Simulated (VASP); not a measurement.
VASP runs on AgI (space group P6_3mc) share one base input (HSE06 screened hybrid, plane waves, VASP's PBE PAW potentials (set 64)) and change the settings named in each case.

POSCAR:
```
AgI
1
    4.4377850000     0.0000000000     0.0000000000
   -2.2188920000     3.8432340000     0.0000000000
    0.0000000000     0.0000000000    15.0303820000
Ag I
4 4
Direct
  0.0000000000   0.0000000000   0.3234700000
  0.0000000000   0.0000000000   0.8234700000
  0.6666670000   0.3333330000   0.4264700000
  0.3333330000   0.6666670000   0.9264700000
  0.0000000000   0.0000000000   0.0116400000
  0.0000000000   0.0000000000   0.5116400000
  0.6666670000   0.3333330000   0.2384200000
  0.3333330000   0.6666670000   0.7384200000
```

### KPOINTS
```
Regular mesh
0
Gamma
 4 4 1
```

**INCAR**
```
SYSTEM = AgI
PREC = Accurate
ENCUT = 300
EDIFF = 1E-6
NELM = 100
ALGO = Normal
LREAL = .FALSE.
LASPH = .TRUE.
ISMEAR = 0
SIGMA = 0.01
GGA = PE
HFSCREEN = 0.2
AEXX = 0.25
LHFCALC = .TRUE.
PRECFOCK = Fast
ISYM = 3
LMAXMIX = 4
LWAVE = .FALSE.
LCHARG = .FALSE.
ISIF = 2
```

POTCAR, in this order: Ag I (PBE.64 set). Program: vasp_std.

```json
[
 {"change": "base run", "E(σ→0) (eV/atom)": "-2.8219", "pressure (GPa)": "2.08"},
 {"change": "AEXX removed, HFSCREEN removed, ISYM removed, LHFCALC removed, PRECFOCK removed", "E(σ→0) (eV/atom)": "-2.3574", "pressure (GPa)": "2.52"},
 {"change": "HFRCUT = -1, HFSCREEN removed", "E(σ→0) (eV/atom)": "-3.0821", "pressure (GPa)": "___"},
 {"change": "KPOINTS 1×1×1 Γ-centred mesh", "E(σ→0) (eV/atom)": "-1.1325", "pressure (GPa)": "18.71"},
 {"change": "KPOINTS 2×2×1 Γ-centred mesh", "E(σ→0) (eV/atom)": "-2.7064", "pressure (GPa)": "___"},
 {"change": "KPOINTS 3×3×1 Γ-centred mesh", "E(σ→0) (eV/atom)": "-2.8051", "pressure (GPa)": "2.32"},
 {"change": "ENCUT = 240", "E(σ→0) (eV/atom)": "-2.8193", "pressure (GPa)": "0.77"},
 {"change": "KPOINTS 3×3×1 Γ-centred mesh", "E(σ→0) (eV/atom)": "-2.8051", "pressure (GPa)": "2.32"},
 {"change": "EDIFF = 1E-04", "E(σ→0) (eV/atom)": "-2.8219", "pressure (GPa)": "2.14"}
]
```

### Question
Complete the blanks.

### Answer

- KPOINTS 2×2×1 Γ-centred mesh, pressure (GPa): 3.32
- HFRCUT = -1, HFSCREEN removed, pressure (GPa): 1.97

The pressure moves more from the 3×3×1 to the 4×4×1 mesh than from HSE06 to PBE0 (HFSCREEN removed), so the small difference between the two hybrids isn't settled at this mesh.

Energies of different potentials or functionals have different zeros.  Unless said otherwise, spin-orbit coupling is left out, though it shifts the bands of the heavy elements here.

Left out are runs that ran out of time, are held back, or changed the cell or the kind of run, fixed moments of cells without a moment, rows past the twelfth, gaps on odd meshes, pressures of charged cells and columns that move by less than the noise.

The structure comes from a computed database's AgI entry. It is a layered form, with I–Ag–Ag–I slabs stacked along c, and not the wurtzite form of AgI, which has the same space group. How it stands against other phases isn't given here. The cell was not relaxed at this level, its lattice was scaled by up to 2.5 %.
